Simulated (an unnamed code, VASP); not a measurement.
# ZrS2: VASP beside the unnamed code, part 2 of 2

Aim: how closely do two programs agree when they are given the same cell, functional and k mesh? Of the first pair: The structure shown is the start of the unnamed-code relaxation below; VASP solves that cell, so the two are compared at the walk's first step.

VASP 6.6.1 and the unnamed code.

So far: The starting structure; the unnamed code: relaxation, PBEsol; VASP: single point, PBEsol, start cell, pair 1.

### Step 3. VASP: single point, PBEsol, start cell, pair 1 (continued)

Level of this step: PBEsol; plane waves and PAW (Zr_sv, S) (VASP).

Numbers of over 12 decimals in the logs are rounded to 6 here.

Parts of OUTCAR (step 3):

```text
ion  position               nearest neighbor table
   1  0.333  0.667  0.500-   2 2.76   3 2.76   2 2.76   3 2.76   2 2.76   3 2.76
   2  0.667  0.333  0.552-   1 2.76   1 2.76   1 2.76
   3  0.667  0.333  0.448-   1 2.76   1 2.76   1 2.76

  LATTYP: Found a hexagonal cell.
 ALAT       =     3.6520440000
 C/A-ratio  =     9.3920007536

 Subroutine GETGRP returns: Found 12 space group operations
 (whereof 12 operations were pure point group operations)

The static configuration has the point symmetry D_3h.

 Found      7 irreducible k-points:

   k-points           NKPTS =      7   k-points in BZ     NKDIM =      7   number of bands    NBANDS=     18

   dimension x,y,z NGX =    24 NGY =   24 NGZ =  224
   dimension x,y,z NGXF=    48 NGYF=   48 NGZF=  448

   ENCUT  =  400.0 eV  29.40 Ry    5.42 a.u.   5.96  5.96 55.93*2*pi/ulx,y,z

   NELECT =      24.0000    total number of electrons

 k-points in reciprocal lattice and weights: Automatic mesh
   0.00000000  0.00000000  0.00000000       0.028
   0.16666667 -0.00000000  0.00000000       0.167
   0.33333333  0.00000000  0.00000000       0.167
   0.50000000  0.00000000  0.00000000       0.083
   0.16666667  0.16666667  0.00000000       0.167
   0.33333333  0.16666667  0.00000000       0.333
   0.33333333  0.33333333  0.00000000       0.056

 dipolmoment           0.000000      0.000000      0.000000 electrons x Angstroem

 average (electrostatic) potential at core
       1 -88.7282       2 -94.9994       3 -94.9994

 E-fermi :  -4.5757

 k-point     1 :       0.0000    0.0000    0.0000
  band No.  band energies     occupation
    ...
      8      -5.7314      2.00000
      9      -5.7314      2.00000
     10      -5.5131      2.00000
     11      -5.0423      2.00000
     12      -5.0423      2.00000
     13      -3.1900      0.00000
     14      -1.8159      0.00000
     15      -1.8159      0.00000
     16      -1.5003      0.00000
     17      -1.5003      0.00000
    ...

 k-point     2 :       0.1667   -0.0000    0.0000
  band No.  band energies     occupation
    ...
      8      -6.5155      2.00000
      9      -6.0288      2.00000
     10      -5.5545      2.00000
     11      -5.4012      2.00000
     12      -5.2059      2.00000
     13      -3.5448      0.00000
     14      -1.8588      0.00000
     15      -1.8412      0.00000
     16      -1.5010      0.00000
     17      -1.0943      0.00000
    ...

 k-point     3 :       0.3333    0.0000    0.0000
  band No.  band energies     occupation
    ...
      8      -7.2113      2.00000
      9      -6.9879      2.00000
     10      -5.9461      2.00000
     11      -5.5093      2.00000
     12      -5.2669      2.00000
     13      -4.1091      0.00000
     14      -1.6016      0.00000
     15      -1.4430      0.00000
     16      -0.9991      0.00000
     17      -0.5277      0.00000
    ...

  Total       -4.6763078     -4.6763082     -9.9769240      0.0000000      0.0000000      0.0000000
  in kB      -18.9111048    -18.9111063    -40.3469283      0.0000000      0.0000000      0.0000000
  external PRESSURE =     -26.0563798 kB  Pullay stress =       0.0000000 kB

  energy-cutoff  :      400.00
  volume of cell :      396.18
      direct lattice vectors                 reciprocal lattice vectors
     3.652044000  0.000000000  0.000000000     0.273819264  0.158089620  0.000000000
    -1.826022000  3.162763000  0.000000000     0.000000000  0.316179239  0.000000000
     0.000000000  0.000000000 34.300000000     0.000000000  0.000000000  0.029154519

 POSITION                                       TOTAL-FORCE (eV/Angst)
 -----------------------------------------------------------------------------------
     -0.00000      2.10851     17.15000         0.000000     -0.000000      0.000000
      1.82602      1.05425     18.93289        -0.000000      0.000000     -2.787947
      1.82602      1.05425     15.36711        -0.000000      0.000000      2.787947
 -----------------------------------------------------------------------------------
    total drift:                               -0.000000      0.001544      0.000000

  FREE ENERGIE OF THE ION-ELECTRON SYSTEM (eV)
  ---------------------------------------------------
  free  energy   TOTEN  =       -21.1253619614 eV

  energy  without entropy=      -21.1253619613  energy(sigma->0) =      -21.12536196

 vacuum level on the upper side and lower side of the slab         1.936         1.936

 total charge
# of ion       s       p       d       tot
------------------------------------------
    1        2.154   5.977   1.359   9.491
    2        1.351   2.269   0.000   3.620
    3        1.351   2.269   0.000   3.620
--------------------------------------------------
tot          4.857  10.515   1.359  16.731

[... 3 further parts left out ...]
```

### Step 4. Comparison

Known differences besides the potentials themselves: the unnamed code cuts the interaction across the vacuum, VASP repeats the sheet with a dipole correction (LDIPOL); the cutoff is 420 eV in the unnamed code and 400 eV in VASP; the unnamed code makes its cores anew for this functional, VASP keeps those of its PBE data sets. Total energies have different zeros and are not compared.

Forces (eV/Å; atoms numbered as in POSCAR):

```
atom       unnamed x, y, z          VASP x, y, z
 Zr1   0.000, 0.000, 0.000   0.000, 0.000, 0.000
  S2  0.000, 0.000, -2.793  0.000, 0.000, -2.788
  S3   0.000, 0.000, 2.793   0.000, 0.000, 2.788
```

The forces differ by 2.5 meV/Å r.m.s., which is 0.2 % of the r.m.s. force of 1.314 eV/Å (both taken over all components). Where the cell holds vacuum, a pressure given here is an average over it and none of the material.

### Step 5. The unnamed code: relaxation, PBEsol

This run makes the geometry at which the two programs are then compared.

The structure compared here is the end of the unnamed-code relaxation.

This is the run of step 2 again, met here at its other cell.

### Step 6. VASP: single point, PBEsol, relaxed cell, pair 2

The same cell, functional, mesh and smearing now go to VASP, with its own data sets.

Contents of INCAR:

```
SYSTEM = ZrS2
PREC = Accurate
ENCUT = 400
EDIFF = 1E-06
NELM = 120
ISMEAR = -1
SIGMA = 0.02
LREAL = .FALSE.
ALGO = Normal
GGA = PS
NBANDS = 18
LASPH = .TRUE.
LORBIT = 11
LWAVE = .FALSE.
LCHARG = .FALSE.
ISIF = 2
LDIPOL = .TRUE.
IDIPOL = 3
DIPOL = 0.5 0.5 0.5
LVHAR = .TRUE.
GGA_COMPAT = .FALSE.
EFERMI = MIDGAP
NELMDL = -8
```

Contents of POSCAR:

```
ZrS2
1.0
    3.5252198876      0.0000000000      0.0000000000
   -1.7626099438      3.0529299766      0.0000000000
    0.0000000000      0.0000000000     34.3000000000
Zr S
1 2
Direct
    0.3333333333      0.6666666667      0.5000000000
    0.6666666667      0.3333333333      0.5456844437
    0.6666666667      0.3333333333      0.4543155563
```

Contents of KPOINTS:

```
Automatic mesh
0
Gamma
6 6 1
0 0 0
```

Potentials, in the order of the species: Zr_sv and S (PBE family, release 64).

Run with:

```
> mpirun -np 1 vasp_std
```

What it wrote:

```text
[banner, memory and clock lines left out]
running    1 mpi-ranks, on    1 nodes
[...]
[... a notice as in an earlier step ...]

 LDA part: xc-table for (Slater+PW92), standard interpolation
 POSCAR, INCAR and KPOINTS ok, starting setup
[...]
entering main loop
       N       E                     dE             d eps       ncg     rms          rms(c)
DAV:   1     0.150223349378E+03    0.15022E+03   -0.90452E+03   332   0.779E+02
DAV:   2    -0.355126980310E+01   -0.15377E+03   -0.15056E+03   350   0.194E+02
DAV:   3    -0.234619947911E+02   -0.19911E+02   -0.19875E+02   462   0.649E+01
DAV:   4    -0.239163448208E+02   -0.45435E+00   -0.45327E+00   368   0.967E+00
[...]
DAV:  24    -0.219743281262E+02   -0.34314E-05   -0.85029E-08   238   0.880E-04    0.431E-04
DAV:  25    -0.219743293500E+02   -0.12238E-05   -0.22676E-08   206   0.438E-04    0.144E-04
DAV:  26    -0.219743299270E+02   -0.57699E-06   -0.11423E-08   174   0.317E-04
   1 F= -.21974330E+02 E0= -.21974330E+02  d E =-.742136E-11
```

Hardware: 1 MPI rank of Intel Xeon Platinum 8259CL at 2.50GHz (Skylake/Cascade Lake), shared host.

OUTCAR, selected parts (step 6):

```text
  Total       -0.0016425     -0.0016425     -0.0040567     -0.0000000     -0.0000000     -0.0000000
  in kB       -0.0071286     -0.0071286     -0.0176072     -0.0000000     -0.0000000     -0.0000000
  external PRESSURE =      -0.0106215 kB  Pullay stress =       0.0000000 kB

 POSITION                                       TOTAL-FORCE (eV/Angst)
 -----------------------------------------------------------------------------------
     -0.00000      2.03529     17.15000        -0.000000     -0.000000      0.000000
      1.76261      1.01764     18.71698        -0.000000     -0.000000      0.012407
      1.76261      1.01764     15.58302         0.000000      0.000000     -0.012407
 -----------------------------------------------------------------------------------
    total drift:                               -0.000000      0.000000     -0.000000

  FREE ENERGIE OF THE ION-ELECTRON SYSTEM (eV)
  ---------------------------------------------------
  free  energy   TOTEN  =       -21.9743299270 eV

  energy  without entropy=      -21.9743299270  energy(sigma->0) =      -21.97432993

[... 1 part as in an earlier step ...]

[... 2 further parts left out ...]
[key lines of the parts left out:]
E-fermi :  -4.3586
```

### Step 7. Differences

The two programs side by side:

```
              quantity  unnamed  VASP  difference
gap on the k mesh (eV)   0.982  0.990      -0.008
```

The largest component of a force difference here is 12 meV/Å. A gap on the mesh is an upper bound, since the band edges may lie between its points. Where the cell holds vacuum, a pressure given here is an average over it and none of the material.

### Step 8. Summary of results

```json
{
  "r.m.s. force difference (single point, PBEsol, start cell, pair 1)": "0.19 % of the r.m.s. force",
  "difference in gap on the k mesh (single point, PBEsol, relaxed cell, pair 2)": "-0.0082 eV"
}
```

**Reading.** The difference in gap on the k mesh is -0.0082 eV (single point, PBEsol, relaxed cell, pair 2), within the 0.08 eV picked in this series as the mark of a large difference. Such differences can come from data sets, numerical settings and the points named under the comparisons, not from the functional's error against experiment.

[Lines on the potential files, build, host, timing and source positions are cut from VASP's logs without a mark.]

[Logs are printed without paths, hosts, clocks, repeated set-up lines and the standing remarks that a program may print on its own settings, such as how far it seeks lower states.]

[Hosts, paths, dates, database ids (printed as entryN), source tags and the programs' standing remarks are cut or masked in the printed files.]

[VASP runs that did not converge can be left out without a line of their own.]
